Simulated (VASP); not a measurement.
Method: PBE GGA, VASP's PBE PAW potentials (set 64) (plane waves; VASP).

VASP input:

### POSCAR
```
BiP
1
    3.4159590000     0.0000000000     0.0000000000
    0.0000000000     3.4159590000     0.0000000000
    0.0000000000     0.0000000000     3.4159590000
Bi P
1 1
Direct
  0.0000000000   0.0000000000   0.0000000000
  0.5000000000   0.5000000000   0.5000000000
```

**INCAR**
```
! general
SYSTEM =BiP
PREC   =Accurate
ENCUT  =300
LREAL  =.FALSE.
LASPH  =.TRUE.

! electronic loop
EDIFF  =1E-6
NELM   =100
ALGO   =Normal
LMAXMIX=4

! smearing
ISMEAR =0
SIGMA  =0.2

! functional
GGA    =PE

! ions
ISIF   =2

! output
LWAVE  =.FALSE.
LCHARG =.FALSE.
```

**KPOINTS**
```
Automatic mesh
0
Gamma
8 8 8
0 0 0
```

POTCAR, in this order: Bi_d P (PBE.64 set). Program: vasp_std.

Output

File OSZICAR:
```
       N       E                     dE             d eps       ncg     rms          rms(c)
DAV:   1     0.120335598004E+03    0.12034E+03   -0.77152E+03  1002   0.110E+03
DAV:   2    -0.205293820196E+01   -0.12239E+03   -0.12051E+03  1088   0.318E+02
DAV:   3    -0.834208105064E+01   -0.62891E+01   -0.61949E+01  1256   0.763E+01
DAV:   4    -0.843924738249E+01   -0.97166E-01   -0.97118E-01  1198   0.105E+01
DAV:   5    -0.844279403965E+01   -0.35467E-02   -0.35466E-02  1312   0.173E+00    0.356E+00
DAV:   6    -0.818173181676E+01    0.26106E+00   -0.81727E-01  1392   0.663E+00    0.211E+00
DAV:   7    -0.817970305451E+01    0.20288E-02   -0.74068E-02  1126   0.151E+00    0.111E+00
DAV:   8    -0.817758809712E+01    0.21150E-02   -0.59137E-03  1214   0.890E-01    0.848E-02
DAV:   9    -0.817737685266E+01    0.21124E-03   -0.87643E-04  1424   0.266E-01    0.543E-02
DAV:  10    -0.817738885488E+01   -0.12002E-04   -0.12896E-04  1228   0.108E-01    0.230E-02
DAV:  11    -0.817738553955E+01    0.33153E-05   -0.20791E-05  1266   0.485E-02    0.402E-03
DAV:  12    -0.817738537646E+01    0.16309E-06   -0.10167E-06   734   0.106E-02
   1 F= -.81773854E+01 E0= -.81638051E+01  d E =-.271605E-01
```

OUTCAR:
```
------------------------ aborting loop because EDIFF is reached ----------------------------------------
  FORCE on cell =-STRESS in cart. coord.  units (eV):
  Direction    XX          YY          ZZ          XY          YZ          ZX
  --------------------------------------------------------------------------------------
  Total        3.4246893      3.4246893      3.4246893      0.0000000     -0.0000000      0.0000000
  in kB      137.6555758    137.6555758    137.6555758      0.0000000     -0.0000000      0.0000000
  external PRESSURE =     137.6555758 kB  Pullay stress =       0.0000000 kB
  volume of cell :       39.86
      direct lattice vectors                 reciprocal lattice vectors
     3.415959000  0.000000000  0.000000000     0.292743560  0.000000000  0.000000000
     0.000000000  3.415959000  0.000000000     0.000000000  0.292743560  0.000000000
     0.000000000  0.000000000  3.415959000     0.000000000  0.000000000  0.292743560
 POSITION                                       TOTAL-FORCE (eV/Angst)
 -----------------------------------------------------------------------------------
      0.00000      0.00000      0.00000         0.000000      0.000000      0.000000
      1.70798      1.70798      1.70798         0.000000      0.000000      0.000000
 -----------------------------------------------------------------------------------
    total drift:                                0.000000      0.000000      0.000000
  FREE ENERGIE OF THE ION-ELECTRON SYSTEM (eV)
  ---------------------------------------------------
  free  energy   TOTEN  =        -8.1773853765 eV

  energy  without entropy=       -8.1502248302  energy(sigma->0) =       -8.16380510
```
(Selected blocks of OUTCAR.)

### OUTCAR
```
 val. band max:       10.0267384865   @ k =   0.5000   0.5000   0.1250

 cond. band min:      10.1107722797   @ k =   0.3750   0.2500   0.0000


 Fermi energy:        10.0577673322

 k-point     1 :       0.0000    0.0000    0.0000
  band No.  band energies     occupation
      1     -13.1467      2.00000
      2     -13.1467      2.00000
      3     -12.9294      2.00000
      4     -12.9294      2.00000
      5     -12.9294      2.00000
      6      -5.1777      2.00000
      7       4.1061      2.00000
      8       7.8513      2.00000
      9       7.8513      2.00000
     10       7.8513      2.00000
     11      13.6269      0.00000
     12      13.6269      0.00000
     13      17.2996      0.00000
     14      17.2996      0.00000

 k-point     2 :       0.1250    0.0000    0.0000
  band No.  band energies     occupation
      1     -13.1452      2.00000
      2     -13.1209      2.00000
      3     -12.9388      2.00000
      4     -12.9388      2.00000
      5     -12.9285      2.00000
      6      -4.9743      2.00000
      7       3.3804      2.00000
      8       7.8809      2.00000
      9       8.0617      2.00000
     10       8.0617      2.00000
     11      13.7550      0.00000
     12      14.5513      0.00000
     13      16.5245      0.00000
     14      16.5322      0.00000

 k-point     3 :       0.2500    0.0000    0.0000
  band No.  band energies     occupation
      1     -13.1417      2.00000
      2     -13.0585      2.00000
      3     -12.9608      2.00000
      4     -12.9608      2.00000
      5     -12.9265      2.00000
      6      -4.3661      2.00000
      7       1.7175      2.00000
      8       8.2559      2.00000
      9       8.6742      2.00000
     10       8.6742      2.00000
     11      13.8703      0.00000
     12      14.1225      0.00000
     13      14.8719      0.00000
     14      14.8719      0.00000

 k-point     4 :       0.3750    0.0000    0.0000
  band No.  band energies     occupation
...
```

At this cut-off the stress carries a Pulay error, which pulls relaxed volumes low.  Unless said otherwise, spin-orbit coupling is left out, though it shifts the bands of the heavy elements here. The run gives a metal: the printed band edges are only the mesh levels nearest the Fermi energy, in a partly filled band, and their distance is no band gap.

The structure was generated: BiP was put into an ordered model structure, which need not be its known phase. The cell was not relaxed at this level. The run is one of a series of settings (KPOINTS 8×8×8 Γ-centred mesh against the base run), some of them coarse on purpose.
